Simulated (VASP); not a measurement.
Consider the following.

```xyz
2
Lattice="0.0000 3.1063 3.1063 3.1063 0.0000 3.1063 3.1063 3.1063 0.0000" Properties=species:S:1:pos:R:3 pbc="T T T"
Pb     0.0000     0.0000     0.0000
Se     3.1063     3.1063     3.1063
```

Computed with PBE GGA, VASP's PBE PAW potentials (set 64) (plane waves; VASP). Run with 480 eV cut-off, 8×8×8 Γ-centred mesh, Gaussian smearing of 0.050 eV, potentials Pb_d Se.

Stress in GPa, positive for a compressed cell; the cube axes lie along x, y and z, and the ions stay on their sites.

| strain | σxx | σyy | σzz |
|---|---|---|---|
| none | 0.10 | 0.10 | 0.10 |
| εxx = +1.5 % | -1.48 | -0.08 | -0.08 |
| εxx = +1.5 %, εyy = +1.5 %, εzz = +1.5 % | -1.81 | -1.81 | -1.81 |
| εxx = -1.0 %, εyy = -1.0 %, εzz = -1.0 % | 1.63 | 1.63 | 1.63 |
| εzz = -0.5 % | 0.17 | 0.17 | 0.71 |
| εxx = +2.0 %, εyy = +2.0 %, εzz = +2.0 % | -2.35 | -2.35 | -2.35 |

Task: Fit C11 and C12 to these rows, and predict the stress for εxx = -2.0 %, εyy = -2.0 %, εzz = -2.0 %.

Result: Least squares on Δσ_i = −C11 ε_i − C12 (ε_j + ε_k) over all components shown gives C11 = 106 GPa and C12 = 11 GPa, and so σxx, σyy, σzz = 2.67, 2.67, 2.67 GPa. The run gave 3.38, 3.38, 3.38 GPa; the difference holds the non-linear terms and numerical noise.

Left out are shears, moved atoms, failed runs and, from the fit, strains over 2.5 %.

The compound is PbSe in the rock salt structure.
